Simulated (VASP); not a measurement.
Calculation: PBE GGA with D4 dispersion, VASP's PBE PAW potentials (set 64) (plane waves; VASP 6.6.1).

A VASP calculation is set up with these files.

KPOINTS:
```
Automatic mesh
0
Gamma
9 9 9
0 0 0
```

### INCAR
```
SIGMA = 0.05   ! width (eV)
ENCUT = 520   ! plane-wave cut-off (eV)
LREAL = .FALSE.   ! projection in real space or not
ALGO = Normal   ! blocked Davidson
PREC = Accurate
SYSTEM = EuO
EDIFF = 1E-7
LCHARG = .FALSE.
IVDW = 13   ! D4
LASPH = .TRUE.
ISIF = 2   ! forces and stress, cell fixed
ISMEAR = 0   ! Gaussian
GGA = PE
LMAXMIX = 6   ! l cut-off of mixed one-centre charges
NELM = 100   ! most electronic steps
LWAVE = .FALSE.
```

### POSCAR
```
EuO
1
    0.0000000000     2.4424677460     2.4424677460
    2.4424677460     0.0000000000     2.4424677460
    2.4424677460     2.4424677460     0.0000000000
Eu O
1 1
Direct
  0.0000000000   0.0000000000   0.0000000000
  0.5000000000   0.5000000000   0.5000000000
```

POTCAR, in this order: Eu_2 O (PBE.64 set). Program: vasp_std.

**Question.** What will the output report for the number of irreducible k-points (NKPTS), largest plane-wave count, number of space-group operations, FFT grid (NGX, NGY, NGZ)?

**Answer.** 
```
Quantity                                      Result
--------------------------------------  ------------
number of irreducible k-points (NKPTS)            35
largest plane-wave count                         801
number of space-group operations                  48
FFT grid (NGX, NGY, NGZ)                28 × 28 × 28
```

The compound is EuO in the rock salt structure. This cell is one point of a volume scan, at 0.97 of the reference volume. The 4f electrons are frozen in the core of the lanthanide potential, so 4f levels, which can set the real gap, and their magnetism are missing.
